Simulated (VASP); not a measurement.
VASP runs on SiC (zinc blende) share one base input (PBE GGA, plane waves, VASP's PBE PAW potentials (set 64)) and change the settings named in each case.

**POSCAR**
```
SiC
1
    0.0000000000     2.2236000000     2.2236000000
    2.2236000000     0.0000000000     2.2236000000
    2.2236000000     2.2236000000     0.0000000000
Si C
1 1
Direct
  0.0000000000   0.0000000000   0.0000000000
  0.2500000000   0.2500000000   0.2500000000
```

**KPOINTS**
```
Automatic mesh
0
Gamma
9 9 9
0 0 0
```

### INCAR
```
! general
SYSTEM = SiC
PREC   = Accurate
ENCUT  = 520
LREAL  = .FALSE.   ! projection in real space or not
LASPH  = .TRUE.

! electronic loop
EDIFF  = 1E-6   ! SCF stop (eV)
NELM   = 100   ! most electronic steps
ALGO   = Normal   ! blocked Davidson

! smearing
ISMEAR = 0   ! Gaussian
SIGMA  = 0.05

! functional
GGA    = PE

! ions
ISIF   = 2

! output
LWAVE  = .FALSE.
LCHARG = .FALSE.
```

POTCAR, in this order: Si C (PBE.64 set). Program: vasp_std.

```
change         E(σ→0) (eV/atom)  −TS (eV)
-------------  ----------------  --------
base run                -7.5161    0.0000
NELECT = 7.5            -9.1887   -0.0021
NELECT = 7.9            -7.8780   -0.0007
NELECT = 7.98           -7.5898   -0.0006
NELECT = 8.02           -7.4256   -0.0002
NELECT = 8.1            -7.0377   -0.0008
NELECT = 8.5                ___   -0.0017
```

Question: Complete the blank.

Answer: 
- NELECT = 8.5, E(σ→0) (eV/atom): -4.9136

Charged cells carry a uniform compensating background. Their energies depend on the zero of the potential (its average over the cell), so a lower energy at another electron count doesn't mean a more stable crystal.

Left out are runs that ran out of time, are held back, or changed the cell or the kind of run, fixed moments of cells without a moment, rows past the twelfth, gaps on odd meshes, pressures of charged cells and columns that move by less than the noise.

The compound is SiC in the zinc blende structure. The cell was not relaxed at this level and is somewhat larger than the measured one.
